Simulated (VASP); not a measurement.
These are vdW-DF2, VASP's PBE PAW potentials (set 64) (plane waves; VASP 6.6.1) values and carry that method's errors.

Input for VASP

INCAR:
```
ALGO = Normal
LASPH = T   ! aspherical one-centre terms
LUSE_VDW = T
AGGAC = 0.0
LREAL = F   ! projection in real space or not
SIGMA = 0.05
LWAVE = F
ENCUT = 520
ISIF = 2   ! forces and stress, cell fixed
LMAXMIX = 6   ! l cut-off of mixed one-centre charges
NELM = 100   ! most electronic steps
ZAB_VDW = -1.8867
LCHARG = F
SYSTEM = EuO
GGA = ML
ISMEAR = 0   ! Gaussian
EDIFF = 1E-7
PREC = Accurate
```

KPOINTS:
```
Automatic mesh
0
Gamma
9 9 9
0 0 0
```

**POSCAR**
```
EuO
2.4903550
  0.0000000000   0.9999998709   0.9999998709
  0.9999998709   0.0000000000   0.9999998709
  0.9999998709   0.9999998709   0.0000000000
Eu O
1 1
Cart
  0.0000000000   0.0000000000   0.0000000000
  0.9999998709   0.9999998709   0.9999998709
```

POTCAR, in this order: Eu_2 O (PBE.64 set). Program: vasp_std.

The run wrote:

**OSZICAR**
```
       N       E                     dE             d eps       ncg     rms          rms(c)
DAV:   1     0.927973046771E+02    0.92797E+02   -0.63253E+03   826   0.121E+03
DAV:   2    -0.442193429082E+01   -0.97219E+02   -0.90171E+02  1231   0.326E+02
DAV:   3    -0.118145767795E+02   -0.73926E+01   -0.73241E+01  1217   0.936E+01
DAV:   4    -0.118970507717E+02   -0.82474E-01   -0.82331E-01  1224   0.828E+00
DAV:   5    -0.118977313668E+02   -0.68060E-03   -0.68041E-03  1161   0.566E-01    0.162E+01
DAV:   6    -0.925476096297E+01    0.26430E+01   -0.18776E+01  1219   0.352E+01    0.170E+01
DAV:   7    -0.912898816005E+01    0.12577E+00   -0.73870E-01  1180   0.807E+00    0.998E+00
DAV:   8    -0.912403950915E+01    0.49487E-02   -0.13920E-01  1158   0.498E+00    0.507E-01
DAV:   9    -0.912403148872E+01    0.80204E-05   -0.17638E-03  1077   0.462E-01    0.186E-01
DAV:  10    -0.912436538349E+01   -0.33389E-03   -0.88863E-04   940   0.407E-01    0.862E-02
DAV:  11    -0.912436552064E+01   -0.13715E-06   -0.66932E-05   992   0.104E-01    0.273E-02
DAV:  12    -0.912436961219E+01   -0.40915E-05   -0.69392E-06   848   0.387E-02    0.465E-03
DAV:  13    -0.912436989107E+01   -0.27888E-06   -0.10707E-06   948   0.116E-02    0.805E-04
DAV:  14    -0.912437023438E+01   -0.34331E-06   -0.12170E-07   851   0.498E-03    0.223E-04
DAV:  15    -0.912437024855E+01   -0.14168E-07   -0.16922E-08   742   0.196E-03
   1 F= -.91243702E+01 E0= -.91243702E+01  d E =-.155225E-17
```

### OUTCAR
```
------------------------ aborting loop because EDIFF is reached ----------------------------------------
  FORCE on cell =-STRESS in cart. coord.  units (eV):
  Direction    XX          YY          ZZ          XY          YZ          ZX
  --------------------------------------------------------------------------------------
  Total        1.4216996      1.4216996      1.4216996      0.0000000      0.0000000     -0.0000000
  in kB       73.7402870     73.7402870     73.7402870      0.0000000      0.0000000     -0.0000000
  external PRESSURE =      73.7402870 kB  Pullay stress =       0.0000000 kB
  volume of cell :       30.89
      direct lattice vectors                 reciprocal lattice vectors
     0.000000000  2.490354678  2.490354678    -0.200774614  0.200774614  0.200774614
     2.490354678  0.000000000  2.490354678     0.200774614 -0.200774614  0.200774614
     2.490354678  2.490354678  0.000000000     0.200774614  0.200774614 -0.200774614
  FREE ENERGIE OF THE ION-ELECTRON SYSTEM (eV)
  ---------------------------------------------------
  free  energy   TOTEN  =        -9.1243702485 eV

  energy  without entropy=       -9.1243702485  energy(sigma->0) =       -9.12437025
```
(Selected blocks of OUTCAR.)

The 4f electrons are frozen in the core of the lanthanide potential, so 4f levels, which can set the real gap, and their magnetism are missing.

The compound is EuO in the rock salt structure. This cell is one point of a volume scan, at 0.94 of the reference volume.
